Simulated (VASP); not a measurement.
Collinear spin orders of MnPd (space group P4/mmm), each at the geometry relaxed in the ferromagnetic state (one order's cell is shown).

Here is the system:

```
CELL_PARAMETERS angstrom
      2.98317     0.00000     0.00000
      0.00000     2.98317     0.00000
      0.00000     0.00000     3.39359
ATOMIC_POSITIONS crystal
  Mn 0.00000 0.00000 0.00000
  Pd 0.50000 0.50000 0.50000
```

Level of theory: PBE GGA, VASP's PBE PAW potentials (set 64) (plane waves; VASP 6.6.1). Numerical set-up: 400 eV cut-off, 12×12×12 Γ-centred mesh, Gaussian smearing of 0.050 eV, potentials Mn_pv Pd.

The cells have different k-meshes, which leaves a few meV/atom of noise. The run has a spin-polarised start.

Which of these orders lies lowest, and by how much: ferromagnetic; moments alternating along a3 (doubled cell); moments alternating along a1 (doubled cell)?

The order «moments alternating along a1 (doubled cell)» lies lowest, by 37.7 meV/atom.
```json
[
 {"order": "ferromagnetic", "energy over the lowest (meV/atom)": "37.7", "largest site moment (μB)": "3.95"},
 {"order": "moments alternating along a3 (doubled cell)", "energy over the lowest (meV/atom)": "50.8", "largest site moment (μB)": "3.94"},
 {"order": "moments alternating along a1 (doubled cell)", "energy over the lowest (meV/atom)": "0.0", "largest site moment (μB)": "3.89"}
]
```

The structure comes from a computed database's MnPd entry (P4/mmm); how it stands against other phases isn't given here. It was relaxed first. The orders compared leave out the checkerboard one, with moments alternating along both a1 and a2, which is the known antiferromagnetic order of MnPd, so the lowest order here isn't the magnetic ground state.
